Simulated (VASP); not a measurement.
VASP runs on RbCl share one base input (PBE GGA, plane waves, VASP's PBE PAW potentials (set 64)) and change the settings named in each case.

KPOINTS:
```
Automatic mesh
0
Gamma
4 3 1
0 0 0
```

**INCAR**
```
SYSTEM = RbCl
PREC = Accurate
ENCUT = 300
EDIFF = 1E-6
NELM = 100
ALGO = Normal
LREAL = .FALSE.
LASPH = .TRUE.
ISMEAR = 0
SIGMA = 0.1
GGA = PE
LMAXMIX = 4
LWAVE = .FALSE.
LCHARG = .FALSE.
ISIF = 2
```

File POSCAR:
```
RbCl
1
    4.6527630000     0.0000000000     0.0000000000
   -4.6527630000     4.6527630000     0.0000000000
    0.0000000000     0.0000000000    15.2900000000
Cl Rb
2 2
Direct
  1.0000000000   0.5000000000   0.6075870000
  1.0000000000   1.0000000000   0.3924130000
  0.0000000000   0.0000000000   0.6075870000
  1.0000000000   0.5000000000   0.3924130000
```

POTCAR, in this order: Cl Rb_sv (PBE.64 set). Program: vasp_std.

```csv
change,E(σ→0) (eV/atom),gap on the mesh (eV)
base run,-3.2681,4.71
GGA = PS,-3.3680,4.73
"GGA_COMPAT = .FALSE., LNONCOLLINEAR = .TRUE., LSORBIT = .TRUE., MAGMOM = 0.0 0.0 0.0 0.0 0.0 0.0 0.0 0.0 0.0 0.0 0.0 0.0, program vasp_ncl",-3.2817,4.66
KPOINTS 5×4×1 Γ-centred mesh,-3.2684,4.71
```
 Energies of different potentials or functionals have different zeros.  The cell holds a wide vacuum, so values per volume refer to the whole cell.

The cell is a sheet with vacuum, built from a generated structure.
